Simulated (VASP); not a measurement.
Set up this calculation in VASP 6.6.1, as the native input.

```yaml
Task: work function
Functional: LDA
Potentials_or_basis: VASP PAW LDA potentials, release 64 (O, Zr_sv, Si, Co)
Cutoff: 520 eV
k_mesh: 11 × 11 × 1
Occupations: methfessel-paxton, width 0.1 eV
Spin: no spin polarisation
Dipole_correction: yes
Further_INCAR_settings: ALGO = Normal; EDIFF = 1e-06
```

The structure of Zr3Co2Si4O6 (an interface model) lies in POSCAR:

```
Zr3Co2Si4O6                             
1.0
    3.5568744100      0.0000000000      0.0000000000
   -1.7784372000      3.0803435300      0.0000000000
    0.0000000000      0.0000000000     25.8518045800
  O               Zr              Si              Co            
     6     3     4     2
Direct
     1.0000000000000000    0.0000000000000000    0.2316481104600144
     0.3333330000000032    0.6666669999999968    0.2897861664145066
     0.6666669999999968    0.3333330000000032    0.3440740616691666
     1.0000000000000000    0.0000000000000000    0.4009990026318370
     0.3333330000000032    0.6666669999999968    0.4559991620196147
     0.6666669999999968    0.3333330000000032    0.5096955459602945
     0.6666669999999968    0.3333330000000032    0.2616549858463336
     0.3333330000000032    0.6666669999999968    0.3724674673051142
     1.0000000000000000    0.0000000000000000    0.4840681398716778
     0.6666669999999968    0.3333330000000032    0.5805006970857821
     1.0000000000000000    0.0000000000000000    0.6474947824103559
     0.3333340000000007    0.6666659999999993    0.7024733100352767
     0.6666669999999968    0.3333330000000032    0.7673534464668029
     0.3333340000000007    0.6666659999999993    0.6125773375981636
     1.0000000000000000    0.0000000000000000    0.7374747042250640
```

The cell was built by a generator and needn't be a form met in nature.

One way to write it, as run:

INCAR

```
PREC = Accurate ; ENCUT = 520
EDIFF = 1E-6 ; ISMEAR = 1
SIGMA = 0.1 ; LREAL = False
LASPH = True ; NELM = 100
ALGO = Normal ; ISIF = 2
LWAVE = False ; LCHARG = True
LDIPOL = True ; IDIPOL = 3
DIPOL = 0.5 0.5 0.493 ; LVHAR = True
LVACPOTAV = True ; KPAR = 4
```

KPOINTS

```
Automatic mesh
0
Gamma
  11 11 1
```

Potentials or basis: VASP PAW LDA potentials, release 64 (O, Zr_sv, Si, Co).

Launch:

```console
$ cat potpaw_LDA.64/O/POTCAR potpaw_LDA.64/Zr_sv/POTCAR potpaw_LDA.64/Si/POTCAR potpaw_LDA.64/Co/POTCAR > POTCAR
$ mpirun -np 4 vasp_std > vasp.out
```

Results of the run:

The largest force is 0.011 eV/Å and the band gap on the k mesh is none (metal or under the smearing width). The work function of the upper face is 4.92 eV. The work function of the lower face is 3.66 eV.

Caveat: the run has no spin polarisation; semilocal functionals often make such compounds metallic where correlation or magnetic order opens a gap, which also shifts bond lengths.

Run time: 6.3 min on 4 MPI ranks on AMD EPYC 9R45 96-Core Processor (Zen 5), with other jobs on the host, peak memory 0.47 GiB a rank.
